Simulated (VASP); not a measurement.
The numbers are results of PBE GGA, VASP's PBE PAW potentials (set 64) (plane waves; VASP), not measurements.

VASP input:

File KPOINTS:
```
Automatic mesh
0
Gamma
6 6 6
0 0 0
```

**POSCAR**
```
HgS
1
    0.0000000000     2.9835000000     2.9835000000
    2.9835000000     0.0000000000     2.9835000000
    2.9835000000     2.9835000000     0.0000000000
Hg S
1 1
Direct
  0.0000000000   0.0000000000   0.0000000000
  0.2500000000   0.2500000000   0.2500000000
```

**INCAR**
```
! general
SYSTEM   =  HgS
PREC     =  Accurate
ENCUT    =  520
LREAL    =  .FALSE.
LASPH    =  .TRUE.   ! aspherical one-centre terms

! electronic loop
EDIFF    =  1E-6   ! SCF stop (eV)
NELM     =  100
ALGO     =  Normal
LMAXMIX  =  6

! smearing
ISMEAR   =  0   ! Gaussian
SIGMA    =  0.05

! functional
GGA      =  PE

! ions
ISIF     =  2   ! forces and stress, cell fixed

! output
LWAVE    =  .FALSE.
LCHARG   =  .FALSE.
```

POTCAR, in this order: Hg S (PBE.64 set). Program: vasp_std.

The run wrote:

OSZICAR:
```
       N       E                     dE             d eps       ncg     rms          rms(c)
DAV:   1     0.117178315858E+03    0.11718E+03   -0.88518E+03   416   0.126E+03
DAV:   2     0.250894601259E+00   -0.11693E+03   -0.11056E+03   466   0.283E+02
DAV:   3    -0.495210473618E+01   -0.52030E+01   -0.51705E+01   491   0.622E+01
DAV:   4    -0.499728050662E+01   -0.45176E-01   -0.45164E-01   476   0.593E+00
DAV:   5    -0.499796002845E+01   -0.67952E-03   -0.67952E-03   491   0.728E-01    0.963E+00
DAV:   6    -0.455584558745E+01    0.44211E+00   -0.94308E-01   614   0.150E+01    0.741E+00
DAV:   7    -0.455007290593E+01    0.57727E-02   -0.17863E-01   421   0.348E+00    0.351E+00
DAV:   8    -0.454828936771E+01    0.17835E-02   -0.19803E-02   441   0.207E+00    0.282E-01
DAV:   9    -0.454790843020E+01    0.38094E-03   -0.32446E-03   471   0.961E-01    0.984E-02
DAV:  10    -0.454793007667E+01   -0.21646E-04   -0.29236E-04   441   0.226E-01    0.729E-02
DAV:  11    -0.454793425390E+01   -0.41772E-05   -0.24217E-05   476   0.408E-02    0.787E-02
DAV:  12    -0.454793747664E+01   -0.32227E-05   -0.21832E-06   432   0.103E-02    0.902E-02
DAV:  13    -0.454798631217E+01   -0.48836E-04   -0.13365E-04   416   0.716E-02    0.194E-01
DAV:  14    -0.454796843346E+01    0.17879E-04   -0.11678E-05   446   0.363E-02    0.123E-01
DAV:  15    -0.454795772207E+01    0.10711E-04   -0.17563E-05   416   0.255E-02    0.343E-02
DAV:  16    -0.454795636892E+01    0.13531E-05   -0.30273E-06   431   0.115E-02    0.224E-03
DAV:  17    -0.454795630627E+01    0.62653E-07   -0.41881E-07   208   0.472E-03
   1 F= -.45479563E+01 E0= -.45477778E+01  d E =-.357089E-03
```

**OUTCAR**
```
------------------------ aborting loop because EDIFF is reached ----------------------------------------
  FORCE on cell =-STRESS in cart. coord.  units (eV):
  Direction    XX          YY          ZZ          XY          YZ          ZX
  --------------------------------------------------------------------------------------
  Total        0.3063406      0.3063406      0.3063406      0.0000000      0.0000000      0.0000000
  in kB        9.2407453      9.2407453      9.2407453      0.0000000      0.0000000      0.0000000
  external PRESSURE =       9.2407453 kB  Pullay stress =       0.0000000 kB
  volume of cell :       53.11
      direct lattice vectors                 reciprocal lattice vectors
     0.000000000  2.983500000  2.983500000    -0.167588403  0.167588403  0.167588403
     2.983500000  0.000000000  2.983500000     0.167588403 -0.167588403  0.167588403
     2.983500000  2.983500000  0.000000000     0.167588403  0.167588403 -0.167588403
  FREE ENERGIE OF THE ION-ELECTRON SYSTEM (eV)
  ---------------------------------------------------
  free  energy   TOTEN  =        -4.5479563063 eV

  energy  without entropy=       -4.5475992176  energy(sigma->0) =       -4.54777776
```
(Selected blocks of OUTCAR.)

The compound is HgS in the zinc blende structure, metacinnabar; cinnabar is the stable form. The cell was not relaxed at this level. The k-mesh is coarse (spacing up to 0.30 per Å, 2π included), so the numbers may not be converged in it.
